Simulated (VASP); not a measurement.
# A VASP study of Lu2PN (PBEsol + D4): structure first, properties next, part 2 of 4

Aim: relax Lu2PN, then compute properties on the relaxed cell. The cell is invented: it takes the structure of COD entry 9008846, GaP (space group 216 there), with some of its atoms replaced by other elements, volume scaled by an estimate. It may not be a known or stable phase.

VASP 6.6.1; PBEsol with D4, 4f electrons in the core; plane waves and PAW (Lu_3, P, N); invented cell.

Still holding for the runs below: The data set Lu_3 holds the 4f electrons frozen in the core, so no f bands or f moments appear.

So far, gap on the k-mesh (eV): step 2 (rough relaxation of the start cell) 0.966. The relaxed cell has a = 3.807, c = 19.994 Å (conventional setting).

### Step 3. Full relaxation (PBEsol + D4)

Properties are meant for the cell that this level of theory prefers, so cell and atoms are relaxed first (ISIF = 3) until forces and stress are small; EDIFFG sets the threshold.

INCAR

```
SYSTEM = Lu2PN
PREC = Accurate
ENCUT = 520
EDIFF = 1E-06
NELM = 100
ISMEAR = 0
SIGMA = 0.05
LREAL = .FALSE.
ALGO = Normal
GGA = PS
IVDW = 13
NBANDS = 20
LORBIT = 11
LWAVE = .FALSE.
LCHARG = .FALSE.
KPAR = 2
IBRION = 2
NSW = 60
ISIF = 3
EDIFFG = -0.01
```

POSCAR

```
Lu2PN
1.0
    1.9035646143      1.0990238651      6.6647543333
   -1.9035646143      1.0990238651      6.6647543333
    0.0000000000     -2.1980477303      6.6647543333
Lu P N
2 1 1
Direct
    0.5160612763      0.5160612763      0.5160612763
    0.9890845380      0.9890845380      0.9890845380
    0.1194109125      0.1194109125      0.1194109125
    0.6254432732      0.6254432732      0.6254432732
```

KPOINTS

```
Automatic mesh
0
Gamma
6 6 6
0 0 0
```

PAW data sets: Lu_3, P and N (PBE family, release 64).

The run is started by

```bash
> mpirun -np 2 vasp_std
```

Output:

```text
[banner, memory and clock lines left out]
running    2 mpi-ranks, on    1 nodes
 distrk:  each k-point on    1 cores,    2 groups
 distr:  one band on    1 cores,    1 groups

 POSCAR found type information on POSCAR LuP N
 POSCAR found :  3 types and       4 ions
 [... a notice as in an earlier step ...]

 LDA part: xc-table for (Slater+PW92), standard interpolation
 POSCAR, INCAR and KPOINTS ok, starting setup
 FFT: planning ... GRIDC
 FFT: planning ... GRID_SOFT
 FFT: planning ... GRID
 WAVECAR not read
 entering main loop
       N       E                     dE             d eps       ncg     rms          rms(c)
DAV:   1     0.129468810052E+03    0.12947E+03   -0.12470E+04  2400   0.151E+03
DAV:   2    -0.175185510055E+02   -0.14699E+03   -0.14028E+03  2420   0.705E+02
DAV:   3    -0.324592901222E+02   -0.14941E+02   -0.14557E+02  2332   0.145E+02
DAV:   4    -0.329197185685E+02   -0.46043E+00   -0.45782E+00  2320   0.167E+01
DAV:   5    -0.329287514655E+02   -0.90329E-02   -0.90166E-02  2312   0.396E+00    0.360E+01
DAV:   6    -0.291467396744E+02    0.37820E+01   -0.28530E+01  2304   0.355E+01    0.265E+01
DAV:   7    -0.289160907813E+02    0.23065E+00   -0.32432E+00  2364   0.136E+01    0.129E+01
DAV:   8    -0.288670627366E+02    0.49028E-01   -0.67778E-01  2176   0.757E+00    0.895E-01
DAV:   9    -0.288593190405E+02    0.77437E-02   -0.11506E-01  2304   0.247E+00    0.612E-01
DAV:  10    -0.288583625112E+02    0.95653E-03   -0.17900E-02  2248   0.124E+00    0.237E-01
DAV:  11    -0.288583471393E+02    0.15372E-04   -0.13036E-03  2096   0.267E-01    0.770E-02
DAV:  12    -0.288583806368E+02   -0.33497E-04   -0.16902E-04  2232   0.118E-01    0.231E-02
DAV:  13    -0.288583800495E+02    0.58725E-06   -0.11492E-05  1984   0.336E-02    0.128E-02
DAV:  14    -0.288583801229E+02   -0.73383E-07   -0.94466E-07  1080   0.272E-02
   1 F= -.29443024E+02 E0= -.29443024E+02  d E =-.294430E+02
 curvature:   0.00 expect dE= 0.000E+00 dE for cont linesearch  0.000E+00
 trial: gam= 0.00000 g(F)=  0.576E-04 g(S)=  0.220E-03 ort = 0.000E+00 (trialstep = 0.100E+01)
 search vector abs. value=  0.277E-03
 bond charge predicted
       N       E                     dE             d eps       ncg     rms          rms(c)
DAV:   1    -0.288606257577E+02   -0.22457E-02   -0.24990E-02  1944   0.408E+00    0.269E-01
DAV:   2    -0.288602025901E+02    0.42317E-03   -0.23083E-03  2184   0.401E-01    0.945E-02
DAV:   3    -0.288600507537E+02    0.15184E-03   -0.24469E-04  2172   0.319E-01    0.419E-02
DAV:   4    -0.288600247252E+02    0.26029E-04   -0.79980E-05  2220   0.155E-01    0.291E-02
DAV:   5    -0.288600231295E+02    0.15957E-05   -0.41583E-06  1500   0.272E-02    0.168E-02
DAV:   6    -0.288600223328E+02    0.79674E-06   -0.35874E-06  1348   0.234E-02
   2 F= -.29443069E+02 E0= -.29443069E+02  d E =-.458966E-04
 trial-energy change:   -0.000046  1 .order   -0.000051   -0.000277    0.000176
 step:   0.5966(harm=  0.6118)  dis= 0.00082  next Energy=   -29.443105 (dE=-0.817E-04)
 bond charge predicted
       N       E                     dE             d eps       ncg     rms          rms(c)
DAV:   1    -0.288595120798E+02    0.51105E-03   -0.40952E-03  1868   0.166E+00    0.109E-01
DAV:   2    -0.288594430795E+02    0.69000E-04   -0.38780E-04  2132   0.161E-01    0.383E-02
DAV:   3    -0.288594186243E+02    0.24455E-04   -0.40013E-05  2088   0.130E-01    0.172E-02
DAV:   4    -0.288594145808E+02    0.40435E-05   -0.13642E-05  2148   0.641E-02    0.118E-02
DAV:   5    -0.288594146523E+02   -0.71507E-07   -0.37723E-07   920   0.110E-02
   3 F= -.29443105E+02 E0= -.29443105E+02  d E =-.816582E-04
 curvature:  -0.31 expect dE=-0.662E-05 dE for cont linesearch -0.833E-07
 trial: gam= 0.10952 g(F)=  0.106E-04 g(S)=  0.110E-04 ort =-0.869E-05 (trialstep = 0.919E+00)
 search vector abs. value=  0.231E-04
 reached required accuracy - stopping structural energy minimisation
```

Elapsed: 5.3 min, on 2 MPI ranks of AMD EPYC 7R43, shared host; peak memory 0.83 GiB.

Parts of OUTCAR (step 3):

```text
  LATTYP: Found a trigonal (rhomboedric) cell.
 ALAT       =     7.0178602166
 COS(alpha) =     0.8528514468

The static configuration has the point symmetry C_3v.

 Found     32 irreducible k-points:

   k-points           NKPTS =     32   k-points in BZ     NKDIM =     32   number of bands    NBANDS=     20

   dimension x,y,z NGX =    54 NGY =   54 NGZ =   54
   dimension x,y,z NGXF=   108 NGYF=  108 NGZF=  108

   ENCUT  =  520.0 eV  38.22 Ry    6.18 a.u.  13.05 13.05 13.05*2*pi/ulx,y,z

   NELECT =      28.0000    total number of electrons

 E-fermi :   2.7673

 k-point     1 :       0.0000    0.0000    0.0000
  band No.  band energies     occupation
    ...
     10       0.1083      2.00000
     11       0.1083      2.00000
     12       0.5632      2.00000
     13       2.2426      2.00000
     14       2.2426      2.00000
     15       3.4242      0.00000
     16       6.4009      0.00000
     17       6.6984      0.00000
     18       6.6984      0.00000
     19       7.2899      0.00000
    ...

 k-point     2 :       0.1667   -0.0000    0.0000
  band No.  band energies     occupation
    ...
     10      -0.2870      2.00000
     11       0.2822      2.00000
     12       0.6661      2.00000
     13       1.5072      2.00000
     14       2.3354      2.00000
     15       4.0111      0.00000
     16       5.7243      0.00000
     17       6.1058      0.00000
     18       6.5860      0.00000
     19       7.0567      0.00000
    ...

  DFT-D4 for vdW energy calculation

  Edisp (eV):   -0.58369

  Total      -0.02138    -0.02138    -0.00073     0.00000     0.00000     0.00000
  in kB      -0.40882    -0.40882    -0.01390     0.00000     0.00000     0.00000
  external pressure =       -0.28 kB  Pullay stress =        0.00 kB

  energy-cutoff  :      520.00
  volume of cell :       83.79
      direct lattice vectors                 reciprocal lattice vectors
     1.904325484  1.099463154  6.670015417     0.262560158  0.151589133  0.049974897
    -1.904325484  1.099463154  6.670015417    -0.262560158  0.151589133  0.049974897
     0.000000000 -2.198926307  6.670015417     0.000000000 -0.303178267  0.049974897

 POSITION                                       TOTAL-FORCE (eV/Angst)
 -----------------------------------------------------------------------------------
      0.00000     -0.00000     10.32723         0.000000     -0.000000      0.009611
      0.00000     -0.00000     19.79112        -0.000000      0.000000     -0.004764
      0.00000     -0.00000      2.38937         0.000000     -0.000000      0.004413
      0.00000     -0.00000     12.51488        -0.000000      0.000000     -0.009261
 -----------------------------------------------------------------------------------
    total drift:                                0.000000      0.000017      0.000094

  FREE ENERGIE OF THE ION-ELECTRON SYSTEM (eV)
  ---------------------------------------------------
  free  energy   TOTEN  =       -29.4431051834 eV

  energy  without entropy=      -29.4431051834  energy(sigma->0) =      -29.44310518

 total charge
# of ion       s       p       d       tot
------------------------------------------
    1        0.463   6.736   1.305   8.504
    2        0.404   6.624   1.092   8.120
    3        1.038   1.609   0.000   2.647
    4        1.244   2.415   0.000   3.659
--------------------------------------------------
tot          3.149  17.384   2.396  22.929

[... 2 parts as in an earlier step ...]

[... 7 further parts left out ...]
```

Little changed from the start: no atom moved by 0.005 Å and no cell edge by 0.1 %.

This step gave:

| Item | Value |
| --- | --- |
| irreducible k-points | 32 |
| free energy (TOTEN) | -29.44 eV |
| Fermi energy | 2.767 eV |
| pressure | -0.02772 GPa |
| valence top at k | 0.5, 0.5, 0 |
| least direct gap at k | 0.5, 0.5, 0 |
| SCF cycles over all ionic steps | 25 |
| gap on the k-mesh | 0.9439 eV |
| least direct gap on the k-mesh | 0.9501 eV |

It ends with a largest force of 0.010 eV/Å and a pressure of -0.03 GPa.

### Step 4. Single point with fields (PBEsol + D4)

A single point on the relaxed cell gives a clean self-consistent state, with density, ELF and potential written out.

INCAR: that of step 3 with these lines changed.

```diff
@@ -14,7 +14,5 @@
 LWAVE = .FALSE.
-LCHARG = .FALSE.
-KPAR = 2
-IBRION = 2
-NSW = 60
-ISIF = 3
-EDIFFG = -0.01
+LCHARG = .TRUE.
+ISIF = 2
+LELF = .TRUE.
+LVHAR = .TRUE.
```

POSCAR

```
Lu2PN
1.0
    1.9043254838      1.0994631537      6.6700154170
   -1.9043254838      1.0994631537      6.6700154170
    0.0000000000     -2.1989263075      6.6700154170
Lu P N
2 1 1
Direct
    0.5161020881      0.5161020881      0.5161020881
    0.9890594139      0.9890594139      0.9890594139
    0.1194085307      0.1194085307      0.1194085307
    0.6254299674      0.6254299674      0.6254299674
```

KPOINTS is that of step 3.

The run is started by

```bash
> mpirun -np 2 vasp_std
```

Output:

```text
[banner, memory and clock lines left out]
running    2 mpi-ranks, on    1 nodes
 distrk:  each k-point on    2 cores,    1 groups
 distr:  one band on    1 cores,    2 groups

 POSCAR found type information on POSCAR LuP N
 POSCAR found :  3 types and       4 ions
 [... a notice as in an earlier step ...]

 LDA part: xc-table for (Slater+PW92), standard interpolation
 POSCAR, INCAR and KPOINTS ok, starting setup
 FFT: planning ... GRIDC
 FFT: planning ... GRID_SOFT
 FFT: planning ... GRID
 WAVECAR not read
 entering main loop
       N       E                     dE             d eps       ncg     rms          rms(c)
DAV:   1     0.131664420889E+03    0.13166E+03   -0.12612E+04  2392   0.151E+03
DAV:   2    -0.162558650189E+02   -0.14792E+03   -0.14143E+03  2348   0.739E+02
DAV:   3    -0.324406539202E+02   -0.16185E+02   -0.15696E+02  2392   0.174E+02
DAV:   4    -0.329222192669E+02   -0.48157E+00   -0.47828E+00  2312   0.180E+01
DAV:   5    -0.329309118746E+02   -0.86926E-02   -0.86765E-02  2304   0.322E+00    0.360E+01
DAV:   6    -0.291462484416E+02    0.37847E+01   -0.28493E+01  2304   0.355E+01    0.265E+01
DAV:   7    -0.289148621380E+02    0.23139E+00   -0.32035E+00  2368   0.135E+01    0.129E+01
DAV:   8    -0.288682835428E+02    0.46579E-01   -0.66070E-01  2160   0.749E+00    0.900E-01
DAV:   9    -0.288604718604E+02    0.78117E-02   -0.11807E-01  2304   0.249E+00    0.616E-01
DAV:  10    -0.288594537317E+02    0.10181E-02   -0.19537E-02  2272   0.130E+00    0.240E-01
DAV:  11    -0.288594083424E+02    0.45389E-04   -0.14894E-03  2168   0.278E-01    0.760E-02
DAV:  12    -0.288594416912E+02   -0.33349E-04   -0.16216E-04  2176   0.118E-01    0.211E-02
DAV:  13    -0.288594421124E+02   -0.42117E-06   -0.86187E-06  2000   0.328E-02
   1 F= -.29443133E+02 E0= -.29443133E+02  d E =-.826537E-18
```

Wall time 2.8 min (2 MPI ranks); peak memory 0.53 GiB.

Parts of OUTCAR (step 4):

```text
  LATTYP: Found a trigonal (rhomboedric) cell.
 ALAT       =     7.0231318112
 COS(alpha) =     0.8529547848

The static configuration has the point symmetry C_3v.

 Found     32 irreducible k-points:

   ENCUT  =  520.0 eV  38.22 Ry    6.18 a.u.  13.06 13.06 13.06*2*pi/ulx,y,z

   NELECT =      28.0000    total number of electrons

 E-fermi :   2.7706

 k-point     1 :       0.0000    0.0000    0.0000
  band No.  band energies     occupation
    ...
     10       0.1079      2.00000
     11       0.1079      2.00000
     12       0.5628      2.00000
     13       2.2422      2.00000
     14       2.2422      2.00000
     15       3.4239      0.00000
     16       6.4004      0.00000
     17       6.6982      0.00000
     18       6.6983      0.00000
     19       7.2898      0.00000
    ...

 k-point     2 :       0.1667    0.0000   -0.0000
  band No.  band energies     occupation
    ...
     10      -0.2873      2.00000
     11       0.2818      2.00000
     12       0.6657      2.00000
     13       1.5069      2.00000
     14       2.3350      2.00000
     15       4.0109      0.00000
     16       5.7240      0.00000
     17       6.1055      0.00000
     18       6.5858      0.00000
     19       7.0566      0.00000
    ...

  DFT-D4 for vdW energy calculation

  Edisp (eV):   -0.58369

  Total      -0.01571    -0.01571     0.00523     0.00000    -0.00000     0.00000
  in kB      -0.30032    -0.30032     0.10007     0.00000    -0.00000     0.00000
  external pressure =       -0.17 kB  Pullay stress =        0.00 kB

 POSITION                                       TOTAL-FORCE (eV/Angst)
 -----------------------------------------------------------------------------------
      0.00000     -0.00000     10.32723         0.000000     -0.000000      0.009990
      0.00000     -0.00000     19.79112         0.000000      0.000000     -0.004901
      0.00000     -0.00000      2.38937         0.000000     -0.000000      0.003700
      0.00000     -0.00000     12.51488         0.000000      0.000000     -0.008788
 -----------------------------------------------------------------------------------
    total drift:                                0.000000      0.000017      0.000768

  FREE ENERGIE OF THE ION-ELECTRON SYSTEM (eV)
  ---------------------------------------------------
  free  energy   TOTEN  =       -29.4431326435 eV

  energy  without entropy=      -29.4431326435  energy(sigma->0) =      -29.44313264

[... 5 parts as in an earlier step ...]

[... 7 further parts left out ...]
```

Numbers from this step:

```
SCF cycles                     : 13
Fermi energy                   : 2.771 eV
pressure                       : -0.01669 GPa
gap on the k-mesh              : 0.944 eV
least direct gap on the k-mesh : 0.9503 eV
```

Valence electrons inside each PAW sphere by angular momentum. Sphere charges, by row:

| atom | s (e) | p (e) | d (e) | tot (e) |
| --- | --- | --- | --- | --- |
| Lu1 | 0.463 | 6.736 | 1.305 | 8.504 |
| Lu2 | 0.404 | 6.624 | 1.092 | 8.12 |
| P3 | 1.038 | 1.609 | 0 | 2.647 |
| N4 | 1.244 | 2.415 | 0 | 3.659 |

Valence density in the ac plane of the cell as run, not the conventional one, at fractional y = 0.119, with atoms of P within 0.2 Å of it. It is the smooth field of the valence electrons, not physical close to the nuclei.

Ten even steps from '0' (-0.1 e/Å³) to '9' (2.5 e/Å³), each cell a mean:
```
31122332110000014897
63112222110000002599
85211122111000000258
76310111111000000024
34421001111000000001
12221000000000000000
00111000000000000000
00000000000000000000
00000000000000000000
00000000000000011100
00000000000000011111
10000000000000011111
11000000000000011222
22100000000000001223
23210000000000001123
21221000000001110122
20022100000001221112
22002210000001243211
22201321000000246531
12222221100000137863
```
Columns run along a (7.0 Å), rows up along c (7.0 Å). Atoms in or near the plane, at fractional coordinates: P at (0.12, 0.12).

ELF in the ac plane of the cell as run, not the conventional one, at fractional y = 0.119, with atoms of P within 0.2 Å of it. It is the smooth field of the valence electrons, not physical close to the nuclei.

Ten even steps from '_' (0.04) to '@' (0.85), each cell a mean:
```
::--%%@@@@%%@@@@%%**::________..::..__..
::::--##@@@@@@@@@@##--..________..::____
..--::--##@@@@@@@@%%==..__________..::..
::====::::##@@@@@@%%++..____________..::
::--++--..::**%%%%##++::______________..
__::--==::__..==++++==::________________
____......____..::--::..________________
__________________......________________
________________________....::::......__
..______________________..::==++++==--::
==::________......______..--++##%%%%##**
##++::..____..::::..______::++%%@@@@@@%%
@@%%++::..__....::..______..==%%@@@@@@@@
@@@@%%**--____......________..**@@@@@@@@
%%%%%%%%**::__________________::##@@@@%%
**++##%%%%**--..__________..::..::##@@@@
##--::**%%%%**::..________..==--::--##@@
@@**::::##%%%%++::________..--++==::--%%
%%@@**--++%%@@%%++::________::--==--::--
==%%@@##**%%@@@@##==..________::::..::::
```
Columns run along a (7.0 Å), rows up along c (7.0 Å). Atoms in or near the plane, at fractional coordinates: P at (0.12, 0.12).

Electrostatic potential energy in the ac plane of the cell as run, not the conventional one, at fractional y = 0.119, with atoms of P within 0.2 Å of it. With pseudopotentials it is smooth inside the atoms' cores, unlike the true potential.

Values in eV, 11 rows by 16 columns, each cell a mean:
```
-11  -6  -6 -23 -36 -19  -3   0   1   1   1  -1  -6 -11 -14 -14
-13 -11  -6  -1  -2  -4  -3   0   0  -1  -1   0  -1  -5 -10 -13
-10 -11 -10  -6   0   2   2   2   1  -1  -2  -2  -1   0  -2  -7
 -2  -6  -8  -7  -3   1   3   4   4   2   0  -2  -2  -1   0   0
  2   1  -1  -2  -2   0   2   3   4   4   3   1  -1  -1   0   1
  2   2   2   2   2   1   2   2   3   4   4   3   1   0   0   1
  1   2   3   3   3   3   3   2   2   2   3   4   2  -2  -4  -3
-25  -6   1   3   3   3   3   2   1  -1  -1   0   2  -1 -13 -32
-64 -56 -26  -2   3   3   3   3   1  -2  -6  -7  -4  -1  -4 -34
-36 -63 -64 -43  -6   2   3   3   2   0  -6  -9 -10  -9  -5  -6
 -6 -22 -53 -65 -44  -7   1   2   2   1  -1  -7 -11 -13 -12  -9
```
Columns run along a (7.0 Å; values clipped at the 3rd and 97th percentile), rows up along c (7.0 Å). Atoms in or near the plane, at fractional coordinates: P at (0.12, 0.12).

In this run the pressure is -0.02 GPa, small enough to go on.

[end of part 2 of 4]

[Lines on the potential files, build, host, timing and source positions are cut from VASP's logs without a mark.]

[Logs are printed without paths, hosts, clocks, repeated set-up lines and the standing remarks that a program may print on its own settings, such as how far it seeks lower states.]

[Hosts, paths, dates, database ids (printed as entryN), source tags and the programs' standing remarks are cut or masked in the printed files.]

[A measured line is paired with the nearest computed mode of its activity, which favours agreement.]

[In band tables of VASP the shares of atoms and orbitals are scaled to a sum of 1 inside the atoms' spheres.]
